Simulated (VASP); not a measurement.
# Settings for SiH₃F: anharmonic free energy of a molecule in internal coordinates

SiH₃F, molecule in box, 5 atoms in the cell. PBE, thermodynamic integration from a harmonic reference in internal coordinates; PAW potentials F, Si, H (PBE set). VASP 6.6.1.

Wanted: anharmonic free energy within 3 meV a molecule.

Temperature (K): 300; Force field (from an earlier run): trained on the fly.

POSCAR:
```
SiH3F
   1.00000000000000
     8.5000000000000000    0.0000000000000000    0.0000000000000000
     0.0000000000000000    8.5000000000000000    0.0000000000000000
     0.0000000000000000    0.0000000000000000    8.5000000000000000
  F               Si              H
     1     1     3
Direct
     0.4143373187194229    0.5808674420195756    0.6589151080059389
     0.5276069403525112    0.4973123096940052    0.5298034692289555
     0.4309908155628134    0.4600259724103904    0.3884696524032319
     0.5927663155427806    0.3510830647314195    0.6008933954503262
     0.6560927298224758    0.6092582711446085    0.4893124849115497
```

The series start from Coupling points: 3; Time per coupling point (ps): 10. Each series keeps the choices made before it, and each single choice may use up half of a tolerance.

## Coupling points

| Coupling points | Anharmonic free energy (meV a molecule) | Time (s) |
|---|---|---|
| 1 | 0.2 | 9.4 |
| 3 | 0.4 | 31 |
| 5 | 0.8 | 50 |
| 8 (reference) | 0.9 | 78 |

## Time per coupling point (ps)

| Time per coupling point (ps) | Anharmonic free energy (meV a molecule) | Time (s) |
|---|---|---|
| 1 | 0.9 | 1.6 |
| 3 | -0.1 | 3.4 |
| 10 | 0.2 | 9.4 |
| 40 | 0.5 | 37 |
| 150 (reference) | 0.7 | 128 |

## Question

The rows run from the loosest to the tightest. For each series: choose the loosest value from which every tighter one stays within half of the tolerance.

## Answer

- Coupling points: 1
- Time per coupling point (ps): 1

## All choices together

| Input | Anharmonic free energy (meV a molecule) | Time (s) |
|---|---|---|
| chosen settings | 0.9 | 1.6 |
| reference settings throughout | 0.7 | 978 |

The tolerance is met.

## The input

INCAR:
```
SYSTEM = SiH3F
PREC = Normal
ENCUT = 400
ISYM = 0
ISMEAR = 0
SIGMA = 0.05
LWAVE = .FALSE.
LCHARG = .FALSE.
ML_LMLFF = .TRUE.
ML_MODE = run
NWRITE = 0
IBRION = 0
ISIF = 2
TEBEG = 300
POTIM = 0.7
RANDOM_SEED = 299261 0 0
MDALGO = 1
ANDERSEN_PROB = 0.014
TILAMBDA = 0.5
NSW = 1430
ML_OUTBLOCK = 10
```

KPOINTS:
```
k-points
0
Gamma
  1 1 1
```

ICONST:
```
R 1 2 3
R 2 5 3
R 2 4 3
R 2 3 3
A 1 2 5 3
A 1 2 4 3
A 1 2 3 3
A 5 2 4 3
A 5 2 3 3
A 4 2 3 3
```

Commands:
```
cat potpaw_PBE.64/F/POTCAR potpaw_PBE.64/Si/POTCAR potpaw_PBE.64/H/POTCAR > POTCAR
cp ../ML_FF ML_FF
cp ../HESSEMAT HESSEMAT
cp ../POSCAR.min POSCAR
mpirun -np 4 vasp_gam > vasp.out
```

Limits: ML_FF is the force field of an earlier training run on this subject; POSCAR.min is its relaxed minimum; HESSEMAT holds the Hessian at that minimum; the nuclei move classically; forces come from a force field fitted to DFT on this subject alone; the box is small, so the result also holds how the molecule's energy changes with its orientation towards its periodic images, which isn't anharmonicity.

The chosen input took VASP 6.6.1 1.6 s on 4 cores (Intel Xeon Platinum 8488C (Sapphire Rapids)), a shared host.
